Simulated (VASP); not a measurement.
```xyz
2
Lattice="0.0000 2.7411 2.7411 2.7411 0.0000 2.7411 2.7411 2.7411 0.0000" Properties=species:S:1:pos:R:3 pbc="T T T"
Sc     0.0000     0.0000     0.0000
As     2.7411     2.7411     2.7411
```
Cell charge +0.5.

These are PBE GGA, VASP's PBE PAW potentials (set 64) (plane waves; VASP) values and carry that method's errors. Settings: NELECT = 15.5, 400 eV cut-off, 10×10×10 Γ-centred mesh, Gaussian smearing of 0.050 eV, potentials Sc_sv As.

The cell is charged, with a uniform compensating background.

Q: Estimate the energy per atom (σ→0), pressure.

A: 
The energy per atom (σ→0) comes out as -7.888 eV/atom and the pressure is -143.8 kbar.

The absolute energy has meaning only against runs of the same code, potentials and settings.

The structure comes from a computed database's ScAs entry (Fm-3m); how it stands against other phases isn't given here. The cell was not relaxed at this level. The run is one of a series of settings (ISMEAR = 0, NELECT = 15.5, SIGMA = 0.05 against the base run), some of them coarse on purpose.
